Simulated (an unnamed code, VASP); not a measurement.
# MgO: VASP beside the unnamed code, part 2 of 2

Wanted: the spread between two codes on one cell, functional and k mesh. The cell is taken from a series of runs on this material, whose earlier steps may have relaxed, scaled, displaced or heated it; both programs get it as it stands.

VASP 6.6.1 and the unnamed code.

So far. Step 2 (unnamed code: single point, HSE06): The run ends at a pressure of 1.22 GPa.

**3. VASP: single point, HSE06**

Level of this step: HSE06; plane waves and PAW (Mg, O) (VASP).

The same cell, functional, mesh and smearing now go to VASP, with its own data sets.

Lines of VASP's logs that name or quote its potential files are left out.

The run reads the wave functions of an earlier VASP run, which isn't shown here.

INCAR

```
SYSTEM = MgO
PREC = Accurate
ENCUT = 520
EDIFF = 1E-06
NELM = 100
ISMEAR = -1
SIGMA = 0.02
LREAL = .FALSE.
ALGO = Normal
LHFCALC = .TRUE.
AEXX = 0.25
GGA = PE
HFSCREEN = 0.208
LASPH = .TRUE.
NBANDS = 18
PRECFOCK = Fast
LORBIT = 11
LWAVE = .FALSE.
LCHARG = .FALSE.
KPAR = 8
ISIF = 2
```

POSCAR

```
MgO
1.0
    2.9507326200      0.0000000000      0.0000000000
   -1.4753663100      2.5554094087      0.0000000000
    0.0000000000      0.0000000000      7.3263570415
Mg O
3 3
Direct
    0.0000000000      0.0000000000      0.0000000000
    0.3333333333      0.6666666667      0.3333333333
    0.6666666667      0.3333333333      0.6666666667
    0.0000000000      0.0000000000      0.5000000000
    0.3333333333      0.6666666667      0.8333333333
    0.6666666667      0.3333333333      0.1666666667
```

KPOINTS

```
Automatic mesh
0
Gamma
7 7 3
0 0 0
```

Potentials, in the order of the species: Mg and O (PBE family, release 64).

Run with:

```bash
$ mpirun -np 8 vasp_std
```

Numbers of over 12 decimals in the logs are rounded to 6 here.

Log:

```text
[banner, memory and clock lines left out]
running    8 mpi-ranks, on    1 nodes
 distrk:  each k-point on    1 cores,    8 groups
 distr:  one band on    1 cores,    1 groups

 POSCAR found type information on POSCAR MgO
 POSCAR found :  2 types and       6 ions
|                                                                             |
|           W    W    AA    RRRRR   N    N  II  N    N   GGGG   !!!           |
|           W    W   A  A   R    R  NN   N  II  NN   N  G    G  !!!           |
|           W    W  A    A  R    R  N N  N  II  N N  N  G       !!!           |
|           W WW W  AAAAAA  RRRRR   N  N N  II  N  N N  G  GGG   !            |
|           WW  WW  A    A  R   R   N   NN  II  N   NN  G    G                |
|           W    W  A    A  R    R  N    N  II  N    N   GGGG   !!!           |
|                                                                             |
|     For optimal performance we recommend to set                             |
|       NCORE = 2 up to number-of-cores-per-socket                            |
|     NCORE specifies how many cores store one orbital (NPAR=cpu/NCORE).      |
|     This setting can greatly improve the performance of VASP for DFT.       |
|     The default, NCORE=1 might be grossly inefficient on modern             |
|     multi-core architectures or massively parallel machines. Do your        |
|     Unfortunately you need to use the default for GW and RPA                |
|     calculations (for HF NCORE is supported but not extensively tested      |
|     yet).                                                                   |
|                                                                             |

 LDA part: xc-table for (Slater+PW92), standard interpolation
 found WAVECAR, reading the header
 POSCAR, INCAR and KPOINTS ok, starting setup
 FFT: planning ... GRIDC
 FFT: planning ... GRID_SOFT
 FFT: planning ... GRID
 reading WAVECAR
 the WAVECAR file was read successfully
 initial charge from wavefunction
 entering main loop
       N       E                     dE             d eps       ncg     rms          rms(c)
DAV:   1    -0.426189074503E+02   -0.42619E+02   -0.64120E-01   720   0.673E+00    0.515E-01
DAV:   2    -0.426244950380E+02   -0.55876E-02   -0.14936E-02   906   0.838E-01    0.333E-01
DAV:   3    -0.426228863435E+02    0.16087E-02   -0.11505E-03   928   0.241E-01    0.211E-01
DAV:   4    -0.426224919733E+02    0.39437E-03   -0.24953E-04   894   0.122E-01    0.133E-01
DAV:   5    -0.426223472055E+02    0.14477E-03   -0.42882E-05   892   0.743E-02    0.776E-02
DAV:   6    -0.426222976774E+02    0.49528E-04   -0.21267E-05   848   0.536E-02    0.437E-02
DAV:   7    -0.426222815402E+02    0.16137E-04   -0.60647E-06   906   0.285E-02    0.254E-02
DAV:   8    -0.426222760496E+02    0.54905E-05   -0.21471E-06   640   0.161E-02    0.152E-02
DAV:   9    -0.426222743147E+02    0.17349E-05   -0.97951E-07   426   0.113E-02    0.911E-03
DAV:  10    -0.426222737696E+02    0.54507E-06   -0.31161E-07   414   0.660E-03
   1 F= -.42622274E+02 E0= -.42622274E+02  d E =-.123179E-12
```

Hardware: 8 MPI ranks of AMD EPYC 9R45 (Zen 5), shared host.

OUTCAR, selected parts (step 3):

```text
ion  position               nearest neighbor table
   1  0.000  0.000  0.000-   5 2.10   6 2.10   6 2.10   5 2.10   6 2.10   5 2.10   2 2.98   3 2.98
                             2 2.98   3 2.98   3 2.98   2 2.98
   2  0.333  0.667  0.333-   6 2.10   6 2.10   6 2.10   4 2.10   4 2.10   4 2.10   1 2.98   1 2.98
                             1 2.98   3 2.98   3 2.98   3 2.98
   3  0.667  0.333  0.667-   5 2.10   5 2.10   5 2.10   4 2.10   4 2.10   4 2.10   1 2.98   1 2.98
                             1 2.98   2 2.98   2 2.98   2 2.98
   4  0.000  0.000  0.500-   2 2.10   3 2.10   3 2.10   2 2.10   3 2.10   2 2.10
   5  0.333  0.667  0.833-   3 2.10   3 2.10   3 2.10   1 2.10   1 2.10   1 2.10
   6  0.667  0.333  0.167-   2 2.10   2 2.10   2 2.10   1 2.10   1 2.10   1 2.10

  LATTYP: Found a hexagonal cell.
 ALAT       =     2.9507326200
 C/A-ratio  =     2.4828942453

 Subroutine GETGRP returns: Found 12 space group operations
 (whereof 12 operations were pure point group operations)

The static configuration has the point symmetry D_3d.

 Found     20 irreducible k-points:

   k-points           NKPTS =     20   k-points in BZ     NKDIM =    147   number of bands    NBANDS=     18

   dimension x,y,z NGX =    24 NGY =   24 NGZ =   54
   dimension x,y,z NGXF=    48 NGYF=   48 NGZF=  108

   ENCUT  =  520.0 eV  38.22 Ry    6.18 a.u.   5.49  5.49 13.62*2*pi/ulx,y,z

   NELECT =      24.0000    total number of electrons

 k-points in reciprocal lattice and weights: Automatic mesh
   0.00000000  0.00000000  0.00000000       0.007
   0.14285714 -0.00000000  0.00000000       0.041
   0.28571429  0.00000000  0.00000000       0.041
   0.42857143 -0.00000000  0.00000000       0.041
   0.14285714  0.14285714  0.00000000       0.041
   0.28571429  0.14285714  0.00000000       0.082
   0.42857143  0.14285714  0.00000000       0.041
   0.28571429  0.28571429  0.00000000       0.041
   0.00000000  0.00000000  0.33333333       0.014
[...]
0.42857143  0.14285714  0.33333333       0.082
   0.28571429  0.28571429  0.33333333       0.082

  exchange ACFDT corr.  =         0.00000000  see jH, gK, PRB 81, 115126

 average (electrostatic) potential at core
       1 -30.6265       2 -30.6265       3 -30.6265       4 -63.3236       5 -63.3236
       6 -63.3236

 E-fermi :   2.5905

 k-point     1 :       0.0000    0.0000    0.0000
  band No.  band energies     occupation
    ...
      8       1.5429      2.00000
      9       1.5429      2.00000
     10       1.9772      2.00000
     11       2.0801      2.00000
     12       2.0801      2.00000
     13       8.6339      0.00000
     14      11.7059      0.00000
     15      11.7059      0.00000
     16      16.4671      0.00000
     17      16.4671      0.00000
    ...

 k-point     2 :       0.1429   -0.0000    0.0000
  band No.  band energies     occupation
    ...
      8       1.0305      2.00000
      9       1.2888      2.00000
     10       1.5140      2.00000
     11       1.8468      2.00000
     12       1.9011      2.00000
     13       9.7003      0.00000
     14      12.5672      0.00000
     15      12.6096      0.00000
     16      15.8658      0.00000
     17      16.1126      0.00000
    ...

 k-point     3 :       0.2857    0.0000    0.0000
  band No.  band energies     occupation
    ...
      8       0.3728      2.00000
      9       0.9099      2.00000
     10       1.2980      2.00000
     11       1.4502      2.00000
     12       1.5172      2.00000
     13      11.4965      0.00000
     14      13.7388      0.00000
     15      13.7954      0.00000
     16      14.4490      0.00000
     17      16.0535      0.00000
    ...

  Total        0.8009274      0.8009274     -0.6952617      0.0000000     -0.0000000     -0.0000000
  in kB       23.2287217     23.2287217    -20.1641763      0.0000000     -0.0000000     -0.0000000
  external PRESSURE =       8.7644224 kB  Pullay stress =       0.0000000 kB

  energy-cutoff  :      520.00
  volume of cell :       55.24
      direct lattice vectors                 reciprocal lattice vectors
     2.950732620  0.000000000  0.000000000     0.338898887  0.195663363  0.000000000
    -1.475366310  2.555409409  0.000000000     0.000000000  0.391326727  0.000000000
     0.000000000  0.000000000  7.326357041     0.000000000  0.000000000  0.136493484

 POSITION                                       TOTAL-FORCE (eV/Angst)
 -----------------------------------------------------------------------------------
      0.00000      0.00000      0.00000        -0.000000      0.000000      0.000000
     -0.00000      1.70361      2.44212         0.000000      0.000000     -0.000000
      1.47537      0.85180      4.88424        -0.000000      0.000000     -0.000000
      0.00000      0.00000      3.66318         0.000000     -0.000000     -0.000000
     -0.00000      1.70361      6.10530         0.000000     -0.000000     -0.000000
      1.47537      0.85180      1.22106         0.000000     -0.000000     -0.000000
 -----------------------------------------------------------------------------------
    total drift:                                0.000279     -0.000289      0.000375

  FREE ENERGIE OF THE ION-ELECTRON SYSTEM (eV)
  ---------------------------------------------------
  free  energy   TOTEN  =       -42.6222737696 eV

  energy  without entropy=      -42.6222737696  energy(sigma->0) =      -42.62227377

 total charge
# of ion       s       p       d       tot
------------------------------------------
    1        0.146   0.182   0.080   0.409
    2        0.146   0.182   0.080   0.409
    3        0.146   0.182   0.080   0.409
    4        1.547   3.593   0.000   5.140
    5        1.547   3.593   0.000   5.140
    6        1.547   3.593   0.000   5.140
--------------------------------------------------
tot          5.078  11.326   0.241  16.645

[... 3 further parts left out ...]
```

The run ends at a pressure of 0.88 GPa.

**4. Comparison**

Known differences besides the potentials themselves: exact exchange at q = 0 is treated differently, which shows on coarse meshes; VASP keeps PBE cores, the unnamed code makes them for the functional; the data sets hold 48 valence electrons in the unnamed code (on its PAW soft_1 files) and 24 in VASP; the cutoff is 600 eV in the unnamed code and 520 eV in VASP; VASP takes a coarser grid for exact exchange (PRECFOCK = Fast). Total energies have different zeros and are not compared.

The two programs side by side:

| quantity | unnamed code | VASP | difference |
| --- | --- | --- | --- |
| pressure (GPa) | 1.22 | 0.88 | +0.34 |
| gap on the k mesh (eV) | 6.603 | 6.554 | +0.049 |

A gap on the mesh is an upper bound, since the band edges may lie between its points.

**5. Summary of results**

```json
{
 "difference in gap on the k mesh (single point, HSE06)": "0.049 eV"
}
```

In words: The difference in gap on the k mesh is 0.049 eV (single point, HSE06), within the 0.08 eV picked in this series as the mark of a large difference. The data sets hold unlike numbers of valence electrons (48 in the unnamed code and 24 in VASP), so part of the differences may come from the potentials. Such differences can come from data sets, numerical settings and the points named under the comparisons, not from the functional's error against experiment.

[Lines on the potential files, build, host, timing and source positions are cut from VASP's logs without a mark.]

[Logs are printed without paths, hosts, clocks, repeated set-up lines and the standing remarks that a program may print on its own settings, such as how far it seeks lower states.]

[Hosts, paths, dates, database ids (printed as entryN), source tags and the programs' standing remarks are cut or masked in the printed files.]

[VASP runs that did not converge can be left out without a line of their own.]
